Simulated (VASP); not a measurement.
# Si (a cell with a defect) in VASP: notebook, part 2 of 2

VASP 6.6.1.

**3. Single point, LDA**

Input file INCAR:

```
ALGO = Normal
EDIFF = 1E-6
ENCUT = 520
ISIF = 2
ISMEAR = 0
LASPH = T
LCHARG = T
LELF = T
LREAL = Auto
LVHAR = T
LWAVE = F
NBANDS = 163
NELECT = 250.0
NELM = 60
PREC = Accurate
SIGMA = 0.05
```

Input file KPOINTS:

```
k-points
0
Gamma
  1 1 1
```

Input file POSCAR:

```
Si
1.0
   10.8600000000      0.0000000000      0.0000000000
    0.0000000000     10.8600000000      0.0000000000
    0.0000000000      0.0000000000     10.8600000000
Si
63
Direct
    0.5024182320      0.0007144567     -0.0000030387
    0.6239932781      0.1270968692      0.1259967772
    0.7497483425      0.2502895028      0.0002545120
    0.8729141805      0.3760579190      0.1260086556
    0.7499873849      0.0007308471      0.2476269797
    0.8768377532      0.1231798343      0.3757035912
    0.0006850829     -0.0006549724     -0.0021953039
    0.1239778085      0.1246592081      0.1244476980
    0.2485735727      0.2507183241      0.0006950276
    0.3743964088      0.3795199816      0.1295244015
    0.4983744936      0.5016587477      0.0017541436
    0.6204792818      0.6256447514      0.1295482505
    0.7493058932      0.7514542357      0.0007031308
    0.8753813996      0.8760368324      0.1244499079
    0.2497297422      0.0005341621      0.2498755064
    0.3747128913      0.1251781768      0.3752662983
    0.4984474217      0.2516862799      0.2515460405
    0.6206475138      0.3793756906      0.3755740331
    0.7483253223      0.5016035912      0.2515635359
    0.8748611418      0.6253254144      0.3752645488
    0.5000793738      0.0005991713      0.5003161142
    0.6255899632      0.1246546961      0.6260810313
    0.7493729282      0.2506595764      0.5014370166
    0.8753899632      0.3744335175      0.6260782689
    0.7522572744     -0.0007055249      0.7492698895
    0.8749354512      0.1251000000      0.8750633517
   -0.0006994475      0.4976083794     -0.0000090239
    0.1242549724      0.6268352670      0.1252190608
    0.2497881215      0.7502599448     -0.0005439227
    0.3731824125      0.8757940147      0.1252445672
   -0.0007224678      0.2500476059      0.2476284530
    0.1241560773      0.3752830571      0.3769143646
    0.2463121547      0.5038557090      0.2539247698
    0.2770012891      0.7230755064      0.4727533149
    0.4960974217      0.7536889503      0.2539868324
    0.6247359116      0.8758685083      0.3769133517
    0.0063003683     -0.0062697974      0.4987051565
    0.1260459484      0.1222690608      0.6239552486
    0.2497739411      0.2494912523      0.5001937385
    0.3731554328      0.3752233886      0.6257802947
    0.4965625230      0.5034524862      0.5038620626
    0.6248212707      0.6268607735      0.6257560773
    0.7505525783      0.7502709945      0.5001907919
    0.8777504604      0.8740070902      0.6239718232
    0.2512622468     -0.0062697974      0.7437322284
    0.3743489871      0.1231734807      0.8732108656
    0.5023978821      0.2500421731      0.7507939227
    0.6239467772      0.3760922652      0.8771796501
    0.7499986188      0.4976268877      0.7507874770
    0.8768546041      0.6256815838      0.8732000921
   -0.0004794659      0.7502814917      0.2498623389
    0.1352107735      0.8648153775      0.3726318600
   -0.0005617864      0.4999569982      0.5003098527
    0.1352778085      0.6226749540      0.6147157459
    0.3773601289      0.8647603131      0.6147286372
    0.0007521179      0.2477551565      0.7492539595
    0.1239953959      0.3744428177      0.8745731123
    0.2497606814      0.4999453039      0.7504766114
    0.3747161142      0.6253239411      0.8751223757
    0.5001045120      0.7502571823      0.7504592081
    0.6255789134      0.8760225599      0.8745771639
    0.0063027624      0.7487849908      0.7437296501
    0.1259864641      0.8740497238      0.8723188766
```

Potentials or basis: VASP PAW LDA potentials, release 64 (Si).

On the command line:

```bash
$ cat potpaw_LDA.64/Si/POTCAR > POTCAR
$ mpirun -np 1 vasp_gam > vasp.out
```

OUTCAR:

```text
EDIFF = 1E-6
   ENCUT = 520
   ISIF = 2
   ISMEAR = 0
   LASPH = T
   LREAL = Auto
   NELECT = 250.0
   NELM = 60
   PREC = Accurate

 ion  position               nearest neighbor table
   1  0.502  0.001  1.000-  61 2.34   2 2.35  46 2.37  30 2.38
   2  0.624  0.127  0.126-   1 2.35   5 2.35   3 2.35  17 2.36
   3  0.750  0.250  0.000-  48 2.35   4 2.35   2 2.35  26 2.35
   4  0.873  0.376  0.126-  27 2.35  31 2.35   3 2.35  19 2.36
   5  0.750  0.001  0.248-  14 2.34   2 2.35   6 2.37  36 2.38
   6  0.877  0.123  0.376-   5 2.37  31 2.37  23 2.39  37 2.40
[... 55 lines left out ...]
  62  0.006  0.749  0.744-  44 2.34  63 2.34  50 2.40  54 2.41
  63  0.126  0.874  0.872-  62 2.34  45 2.34  29 2.35   7 2.36

  LATTYP: Found a simple cubic cell.
 ALAT       =    10.8600000000

  Lattice vectors:

 A1 = (  10.8600000000,   0.0000000000,   0.0000000000)
 A2 = (   0.0000000000,  10.8600000000,   0.0000000000)
 A3 = (   0.0000000000,   0.0000000000,  10.8600000000)

Analysis of symmetry for initial positions (statically):
=====================================================================
 Subroutine PRICEL returns:
 Original cell was already a primitive cell.

 Routine SETGRP: Setting up the symmetry group for a
 simple cubic supercell.

 Subroutine GETGRP returns: Found  1 space group operations
 (whereof  1 operations were pure point group operations)
 out of a pool of 48 trial point group operations.

The static configuration has the point symmetry C_1 .

Analysis of symmetry for dynamics (positions and initial velocities):
=====================================================================
 Subroutine PRICEL returns:
 Original cell was already a primitive cell.

 Routine SETGRP: Setting up the symmetry group for a
 simple cubic supercell.

 Subroutine GETGRP returns: Found  1 space group operations
 (whereof  1 operations were pure point group operations)
 out of a pool of 48 trial point group operations.

The dynamic configuration has the point symmetry C_1 .

 Subroutine INISYM returns: Found  1 space group operations
 (whereof  1 operations are pure point group operations),
 and found     1 'primitive' translations

----------------------------------------------------------------------------------------

                                     Primitive cell

  volume of cell :    1280.8241

  direct lattice vectors                    reciprocal lattice vectors
    10.860000000  0.000000000  0.000000000     0.092081031  0.000000000  0.000000000
     0.000000000 10.860000000  0.000000000     0.000000000  0.092081031  0.000000000
     0.000000000  0.000000000 10.860000000     0.000000000  0.000000000  0.092081031

  length of vectors
    10.860000000 10.860000000 10.860000000     0.092081031  0.092081031  0.092081031

  position of ions in fractional coordinates (direct lattice)
     0.502418232  0.000714457  0.999996961
     0.623993278  0.127096869  0.125996777
     0.749748342  0.250289503  0.000254512
     0.872914180  0.376057919  0.126008656
     0.749987385  0.000730847  0.247626980
     0.876837753  0.123179834  0.375703591
[... 143 lines left out ...]
     0.000000000  0.000000000  0.000000000

 Subroutine IBZKPT returns following result:
 ===========================================

 Found      1 irreducible k-points:

 Following reciprocal coordinates:
            Coordinates               Weight
  0.000000  0.000000  0.000000      1.000000
   k-points           NKPTS =      1   k-points in BZ     NKDIM =      1   number of bands    NBANDS=    163
   number of dos      NEDOS =    301   number of ions     NIONS =     63
   total plane-waves  NPLWV = 592704
   dimension x,y,z NGX =    84 NGY =   84 NGZ =   84
   dimension x,y,z NGXF=   168 NGYF=  168 NGZF=  168
   ions per type =              63
   NGX,Y,Z   is equivalent  to a cutoff of  12.86, 12.86, 12.86 a.u.
   NGXF,Y,Z  is equivalent  to a cutoff of  25.72, 25.72, 25.72 a.u.
 SYSTEM =  unknown system
   PREC   = accura    normal or accurate (medium, high low for compatibility)
[... 18 lines left out ...]
   PSTRESS=    0.0 pullay stress
   NELECT =     250.0000    total number of electrons
   NUPDOWN=      -1.0000    fix difference up-down
   EMIN   =  10.00;   EMAX   =-10.00  energy-range for DOS
   EFERMI =   0.00;   METHOD = LEGACY
   ISMEAR =     0;   SIGMA  =   0.05  broadening in eV -4-tet -1-fermi 0-gaus
   EFERMI_NEDOS =   21; number of points for ismear=-14 and -15
   IALGO  =     38    algorithm
   IMIX   =      4    mixing-type and parameters
     AMIX     =   0.40;   BMIX     =  1.00
     AMIX_MAG =   1.60;   BMIX_MAG =  1.00
  volume/ion in A,a.u.               =      20.33       137.20
  Fermi-wavevector in a.u.,A,eV,Ry     =   0.949639  1.794557 12.269916  0.901813
  Thomas-Fermi vector in A             =   2.077940
   LORBIT       =      0    0 simple, 1 ext, 2 COOP (PROOUT), +10 PAW based schemes
   GGA     = CA    functional components
   LHFCALC =     F    Hartree Fock is set to
   AEXX    =    0.0000 exact exchange contribution
   IVDW    =     0    specifies the selected vdW correction
   LEPSILON=     F    determine dielectric tensor
   LRPA    =     F    only Hartree local field effects (RPA)
 non-spin polarized calculation
 Gauss-broadening in eV      SIGMA  =   0.05
  energy-cutoff  :      520.00
  volume of cell :     1280.82
 maximum number of plane-waves:     17229
 NGX is ok and might be reduce to    84
   NGX = 41   NGY = 41   NGZ = 41

 number of electron     249.9999987 magnetization

 Free energy of the ion-electron system (eV)
  ---------------------------------------------------
  ext. energy  EPLUGINS =         0.00000000
  ---------------------------------------------------
  free energy    TOTEN  =      -377.41877408 eV

  energy without entropy =     -377.41877408  energy(sigma->0) =     -377.41877408

 E-fermi :   5.6298     XC(G=0):  -9.5157

 val. band max:        5.3560097208   @ k =   0.0000   0.0000   0.0000
 cond. band min:       6.1466335407   @ k =   0.0000   0.0000   0.0000
 fundamental gap:      0.7906238199
 Fermi energy:         5.6297625209

 k-point     1 :       0.0000    0.0000    0.0000
  band No.  band energies     occupation
      1      -6.2372      2.00000
      2      -5.2018      2.00000
      3      -5.2013      2.00000
      4      -5.1679      2.00000
      5      -5.1674      2.00000
      6      -5.1611      2.00000
[... 129 lines left out ...]
    136       6.7510      0.00000
    137       6.7901      0.00000
 [bands above 137 left out]

------------------------ aborting loop because EDIFF is reached ----------------------------------------

  FORCE on cell =-STRESS in cart. coord.  units (eV):
  Direction    XX          YY          ZZ          XY          YZ          ZX
  --------------------------------------------------------------------------------------
  -------------------------------------------------------------------------------------
  Total      -32.8243218    -32.8213122    -32.8424810      1.6146197     -1.6867893      1.7002861
  in kB      -41.0598037    -41.0560390    -41.0825189      2.0197209     -2.1099976      2.1268806
  external PRESSURE =     -41.0661205 kB  Pullay stress =       0.0000000 kB

 VOLUME and BASIS-vectors are now :
 -----------------------------------------------------------------------------
  energy-cutoff  :      520.00
  volume of cell :     1280.82
      direct lattice vectors                 reciprocal lattice vectors
    10.860000000  0.000000000  0.000000000     0.092081031  0.000000000  0.000000000
     0.000000000 10.860000000  0.000000000     0.000000000  0.092081031  0.000000000
     0.000000000  0.000000000 10.860000000     0.000000000  0.000000000  0.092081031

 POSITION                                       TOTAL-FORCE (eV/Angst)
 -----------------------------------------------------------------------------------
      5.45626      0.00776     10.85997        -0.001187     -0.005320     -0.002806
      6.77657      1.38027      1.36833         0.007430     -0.014164     -0.005729
      8.14227      2.71814      0.00276        -0.001650      0.002317      0.002201
      9.47985      4.08399      1.36845         0.013940     -0.008022     -0.005819
      8.14486      0.00794      2.68923         0.003147     -0.003904      0.001323
      9.52246      1.33773      4.08014         0.005504     -0.005097     -0.004883
[... 55 lines left out ...]
      0.06845      8.13181      8.07690        -0.023020      0.003671      0.024789
      1.36821      9.49218      9.47338         0.000941     -0.000945      0.004385
 -----------------------------------------------------------------------------------
    total drift:                               -0.005167      0.005455      0.005962

  FREE ENERGIE OF THE ION-ELECTRON SYSTEM (eV)
  ---------------------------------------------------
  free  energy   TOTEN  =      -377.4187740750 eV

  energy  without entropy=     -377.4187740750  energy(sigma->0) =     -377.41877408
```

Run time: 4.6 min. Hardware: 1 thread of Intel Xeon Platinum 8259CL at 2.50GHz (Skylake/Cascade Lake), shared host; peak memory 0.68 GiB.

Results:

- Free energy: -377.4188 eV
- Largest force: 0.541 eV/Å

Forces on the atoms (eV/Å):
```
Si  -0.001 -0.005 -0.003
Si   0.007 -0.014 -0.006
Si  -0.002  0.002  0.002
Si   0.014 -0.008 -0.006
Si   0.003 -0.004  0.001
Si   0.006 -0.005 -0.005
Si   0.000 -0.001  0.007
Si   0.012 -0.009 -0.005
Si  -0.001 -0.012 -0.012
Si   0.023 -0.045 -0.044
Si   0.008 -0.008 -0.022
Si   0.045 -0.023 -0.044
Si   0.012 -0.001 -0.012
Si   0.009 -0.012 -0.005
Si  -0.003  0.009  0.001
Si   0.005 -0.008 -0.005
Si   0.007 -0.022 -0.007
Si   0.047 -0.047 -0.030
Si   0.022 -0.007 -0.007
Si   0.007 -0.005 -0.005
Si  -0.001  0.008  0.004
Si   0.003 -0.008 -0.014
Si   0.013 -0.013  0.007
Si   0.008 -0.002 -0.013
Si  -0.007  0.000  0.002
Si   0.003 -0.004 -0.004
Si   0.006  0.001 -0.003
Si   0.008  0.005  0.000
Si   0.000 -0.001 -0.006
Si  -0.005 -0.008  0.000
Si   0.004 -0.004  0.001
Si   0.008 -0.002  0.003
Si  -0.012 -0.101 -0.105
Si  -0.310  0.309  0.318
Si   0.102  0.012 -0.105
Si   0.002 -0.008  0.003
Si  -0.026  0.025  0.009
Si   0.000  0.005  0.000
Si   0.000 -0.007  0.000
Si  -0.004 -0.005 -0.004
Si   0.096 -0.095  0.012
Si   0.005  0.005 -0.005
Si   0.006 -0.001  0.001
Si  -0.005 -0.001 -0.001
Si  -0.004  0.024  0.025
Si  -0.002 -0.004 -0.006
Si   0.000 -0.003 -0.005
Si   0.006 -0.007 -0.015
Si   0.004  0.001 -0.006
Si   0.003  0.002 -0.005
Si  -0.010  0.003  0.001
Si  -0.049  0.050 -0.009
Si  -0.008  0.001  0.004
Si  -0.049  0.000  0.048
Si   0.002  0.050  0.048
Si  -0.001  0.007  0.002
Si   0.013 -0.004 -0.009
Si  -0.005  0.001  0.009
Si   0.005 -0.005 -0.006
Si  -0.001  0.004  0.010
Si   0.005 -0.013 -0.009
Si  -0.023  0.004  0.025
Si   0.001 -0.001  0.004
```

Caveat: the k points lie up to 0.58 Å⁻¹ apart; the cell carries a net charge on a neutralising background, which shifts energy and pressure; the cell is charged against a uniform background, so pressure and absolute levels hang on convention.

**4. Single point, LDA**

Input file INCAR:

```
SYSTEM = Si
PREC     = Accurate       ! precision mode
ENCUT    = 520            ! plane-wave cutoff, eV
EDIFF    = 1E-7           ! SCF threshold, eV
ISMEAR   = 0              ! smearing method
SIGMA    = 0.05           ! smearing width, eV
LREAL    = Auto         
LASPH    = .True.         ! aspherical terms in the spheres
NELM     = 80             ! most SCF steps
ALGO     = Normal         ! electronic algorithm
ISIF     = 2              ! what is computed and relaxed
LWAVE    = .False.        ! write WAVECAR
LCHARG   = .True.         ! write CHGCAR
LELF     = .True.         ! ELF
LVHAR    = .True.       
NBANDS   = 163            ! bands
NELECT   = 250.0
```

Input file KPOINTS:

```
regular mesh
0
Gamma
  1 1 1
  0 0 0
```

Input file POSCAR:

```
Si
1.0
   10.8600000000      0.0000000000      0.0000000000
    0.0000000000     10.8600000000      0.0000000000
    0.0000000000      0.0000000000     10.8600000000
Si
63
Direct
    0.5021475138      0.0003598527      0.0000343462
    0.6243299263      0.1262010129      0.1256410681
    0.7496902394      0.2503196133      0.0003391344
    0.8737886740      0.3756982505      0.1256409761
    0.7499221915      0.0003801105      0.2478844383
    0.8761773481      0.1238229282      0.3755171271
    0.0002679558     -0.0002485267     -0.0013871087
    0.1244067219      0.1247698895      0.1245597606
    0.2483000921      0.2503697053      0.0003179558
    0.3757741252      0.3773145488      0.1272901473
    0.4988813996      0.5011471455      0.0005342541
    0.6226628913      0.6242636280      0.1273292818
    0.7496385820      0.7517127072      0.0003336096
    0.8752647330      0.8755926335      0.1245635359
    0.2497897790      0.0009796501      0.2500072744
    0.3746099448      0.1252654696      0.3753687845
    0.4989080110      0.2504830571      0.2510464088
    0.6228686924      0.3771484346      0.3741481584
    0.7495164825      0.5011277164      0.2510528545
    0.8747546961      0.6254130755      0.3753691529
    0.4999331492      0.0010081952      0.5002359116
    0.6254445672      0.1247426335      0.6256274401
    0.7497291897      0.2502949355      0.5017126151
    0.8753005525      0.3745729282      0.6256201657
    0.7514197053     -0.0002918048      0.7496833333
    0.8748098527      0.1252093923      0.8751818600
   -0.0003657459      0.4978635359      0.0000221915
    0.1245244015      0.6271252302      0.1252930018
    0.2497265193      0.7502977901     -0.0005107735
    0.3728732965      0.8755001842      0.1253175875
   -0.0003932781      0.2500981584      0.2478865562
    0.1244795580      0.3753547882      0.3772171271
    0.2451933702      0.4988447514      0.2488753223
    0.2611149171      0.7389604972      0.4886720994
    0.5010385820      0.7547558932      0.2489962247
    0.6246488950      0.8755316759      0.3772119705
    0.0036197974     -0.0036082873      0.4999376611
    0.1255640884      0.1233147330      0.6244286372
    0.2497267956      0.2494845304      0.5002541436
    0.3728472376      0.3752694291      0.6255096685
    0.5016482505      0.4983559853      0.5050790976
    0.6247590239      0.6271457643      0.6254965930
    0.7505311234      0.7502969613      0.5002538674
    0.8766845304      0.8744684162      0.6244380295
    0.2500285451     -0.0036200737      0.7463930939
    0.3745135359      0.1238097606      0.8738701657
    0.5021360958      0.2500604972      0.7504761510
    0.6243313996      0.3756965009      0.8763092081
    0.7499719153      0.4978722836      0.7504692449
    0.8761994475      0.6254978821      0.8738610497
   -0.0009366483      0.7502060773      0.2500103131
    0.1305667587      0.8694596685      0.3725289134
   -0.0009744936      0.5001050645      0.5002265193
    0.1306665746      0.6226468692      0.6192871087
    0.3773954880      0.8693829650      0.6193106814
    0.0003249540      0.2485828729      0.7496705341
    0.1244422652      0.3745915285      0.8746415285
    0.2498300184      0.5001290055      0.7508790976
    0.3746052486      0.6254175875      0.8752320442
    0.4999069061      0.7501754144      0.7508703499
    0.6254228361      0.8755651934      0.8746500000
    0.0036349908      0.7500050645      0.7463893186
    0.1255285451      0.8744941989      0.8733734807
```

On the command line:

```bash
$ cat potpaw_LDA.64/Si/POTCAR > POTCAR
$ mpirun -np 1 vasp_gam > vasp.out
```

Wall time 5.3 min (1 thread of Intel Xeon Platinum 8259CL at 2.50GHz (Skylake/Cascade Lake), shared host); peak memory 0.68 GiB.

The run converged. Its results:

- Free energy: -377.5995 eV
- Largest force: 0.274 eV/Å

Forces on the atoms (eV/Å):
```
Si  -0.005 -0.007 -0.001
Si   0.006 -0.010 -0.005
Si   0.000  0.001  0.000
Si   0.010 -0.007 -0.004
Si   0.002 -0.006  0.006
Si  -0.002  0.002 -0.010
Si   0.000  0.000  0.008
Si   0.009 -0.003 -0.001
Si   0.006 -0.007 -0.006
Si   0.016 -0.027 -0.026
Si   0.010 -0.010 -0.016
Si   0.026 -0.015 -0.025
Si   0.007 -0.006 -0.007
Si   0.003 -0.009 -0.001
Si   0.003  0.003 -0.001
Si   0.004 -0.004 -0.005
Si   0.009 -0.015 -0.008
Si   0.027 -0.028 -0.021
Si   0.015 -0.009 -0.009
Si   0.004 -0.004 -0.005
Si   0.001  0.002 -0.003
Si   0.000 -0.003 -0.010
Si   0.007 -0.007 -0.002
Si   0.003  0.000 -0.010
Si  -0.007  0.001  0.002
Si   0.004 -0.004 -0.005
Si   0.008  0.004 -0.001
Si   0.006  0.001 -0.001
Si   0.002 -0.002 -0.006
Si  -0.001 -0.007 -0.001
Si   0.007 -0.002  0.006
Si   0.007 -0.003 -0.002
Si  -0.008 -0.056 -0.057
Si  -0.157  0.156  0.162
Si   0.058  0.009 -0.059
Si   0.002 -0.008 -0.002
Si  -0.024  0.024  0.011
Si   0.000  0.009  0.001
Si   0.001 -0.006 -0.001
Si   0.000 -0.005 -0.002
Si   0.049 -0.048  0.005
Si   0.005  0.000 -0.002
Si   0.006 -0.001 -0.001
Si  -0.008  0.000  0.001
Si  -0.007  0.022  0.023
Si   0.004  0.003  0.002
Si  -0.004 -0.002 -0.007
Si   0.005 -0.005 -0.011
Si   0.002  0.004 -0.007
Si  -0.003 -0.003  0.002
Si  -0.003 -0.002 -0.001
Si  -0.045  0.045 -0.004
Si  -0.002 -0.001 -0.002
Si  -0.047  0.003  0.047
Si  -0.002  0.046  0.047
Si  -0.001  0.007  0.002
Si   0.010 -0.001 -0.003
Si   0.001 -0.002  0.003
Si   0.004 -0.004 -0.003
Si   0.002 -0.001  0.003
Si   0.001 -0.009 -0.003
Si  -0.022  0.006  0.022
Si   0.000  0.000  0.007
```

Levels at points of the mesh, in eV from the Fermi level:
```tsv
k point	band 122	band 123	band 124	band 125	band 126	band 127	band 128	band 129
(0.00, 0.00, 0.00)	-1.15	-0.28	-0.28	-0.27	0.57	0.58	0.58	0.71
```

Caveat: the k points lie up to 0.58 Å⁻¹ apart; the cell carries a net charge on a neutralising background, which shifts energy and pressure; the cell is charged against a uniform background, so pressure and absolute levels hang on convention.
